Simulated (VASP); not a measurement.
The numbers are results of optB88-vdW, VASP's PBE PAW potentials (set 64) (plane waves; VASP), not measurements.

Input for VASP

KPOINTS:
```
Automatic mesh
0
Gamma
12 12 12
0 0 0
```

POSCAR:
```
TiCo
1
    2.8990549482     0.0000000000     0.0000000000
    0.0000000000     2.8990549482     0.0000000000
    0.0000000000     0.0000000000     2.8990549482
Ti Co
1 1
Direct
  0.0000000000   0.0000000000   0.0000000000
  0.5000000000   0.5000000000   0.5000000000
```

**INCAR**
```
AGGAC=0.0
ALGO=Normal
EDIFF=1E-7
ENCUT=520
GGA=BO
ISIF=2
ISMEAR=1
LASPH=.TRUE.
LCHARG=.FALSE.
LMAXMIX=4
LREAL=.FALSE.
LUSE_VDW=.TRUE.
LWAVE=.FALSE.
NELM=100
PARAM1=0.1833333333
PARAM2=0.22
PREC=Accurate
SIGMA=0.1
SYSTEM=TiCo
```

POTCAR, in this order: Ti_sv Co (PBE.64 set). Program: vasp_std.

Task: Predict the energy per atom (σ→0), pressure, band gap (on the k-mesh).

Result: 
- energy per atom (σ→0) = -4.983 eV/atom
- band gap (on the k-mesh) = none (metal, semimetal or under 0.01 eV)
- pressure = 12.45 GPa

### OSZICAR
```
...
DAV:   9    -0.998200031810E+01   -0.18691E-01   -0.10856E-01  2526   0.351E+00    0.153E+00
DAV:  10    -0.996792184448E+01    0.14078E-01   -0.50428E-02  3652   0.277E+00    0.460E-01
DAV:  11    -0.996724739156E+01    0.67445E-03   -0.21077E-03  3198   0.465E-01    0.303E-01
DAV:  12    -0.996670953230E+01    0.53786E-03   -0.16952E-03  3542   0.387E-01    0.839E-02
DAV:  13    -0.996666148742E+01    0.48045E-04   -0.18560E-04  3468   0.123E-01    0.234E-02
DAV:  14    -0.996665990631E+01    0.15811E-05   -0.18574E-05  3588   0.505E-02    0.252E-03
DAV:  15    -0.996665997412E+01   -0.67814E-07   -0.87404E-07  2558   0.124E-02
   1 F= -.99666600E+01 E0= -.99664396E+01  d E =-.661220E-03
```

The compound is TiCo in the CsCl type structure. This cell is one point of a volume scan, at 0.94 of the reference volume. The run is not spin-polarised, so no magnetic state was tried. The electron count is odd and the run is not spin-polarised, which forces a metal.
